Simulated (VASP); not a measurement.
```xyz
1
Lattice="-1.7638 1.7712 1.7261 1.7638 -1.7712 1.7261 1.7638 1.7712 -1.7261" Properties=species:S:1:pos:R:3 pbc="T T T"
Li     0.0000     0.0000     0.0000
```

The base run (VASP): PBE GGA, plane waves, VASP's PBE PAW potentials (set 64). Run with 520 eV cut-off, 13×13×13 Γ-centred mesh, first-order Methfessel-Paxton smearing of 0.10 eV, potentials Li_sv.

One setting is varied; ΔE counts from the base run. The base run took about 10 core-seconds. The timings are rough (shared machines, no repeats); factors under 2 mean little.

```json
[
 {"setting": "AMIX = 1.0, BMIX = 0.0001, IMIX = 1", "cost over the base run": "within a factor of 2", "electronic steps": "8", "ΔE (meV/atom)": "0.0"},
 {"setting": "AMIX = 0.6, BMIX = 0.0001, IMIX = 4", "cost over the base run": "within a factor of 2", "electronic steps": "8", "ΔE (meV/atom)": "0.0"},
 {"setting": "AMIX = 1.0, BMIX = 1.0, IMIX = 4", "cost over the base run": "within a factor of 2", "electronic steps": "9", "ΔE (meV/atom)": "0.0"},
 {"setting": "base run", "cost over the base run": "reference", "electronic steps": "10", "ΔE (meV/atom)": "0.0"},
 {"setting": "AMIX = 0.6, BMIX = 3.0, IMIX = 1", "cost over the base run": "within a factor of 2", "electronic steps": "16", "ΔE (meV/atom)": "0.0"},
 {"setting": "AMIX = 0.05, BMIX = 1.0, IMIX = 1", "cost over the base run": "[?]", "electronic steps": "[?]", "ΔE (meV/atom)": "0.0"}
]
```

Question: Some entries are withheld; supply them.

Answer: 
- AMIX = 0.05, BMIX = 1.0, IMIX = 1, cost over the base run: about 5 times
- AMIX = 0.05, BMIX = 1.0, IMIX = 1, electronic steps: 55

Left out are runs that failed, have no time on record or changed the cell.

The compound is Li in the bcc structure. The cell was not relaxed at this level, it is distorted from the ideal structure.
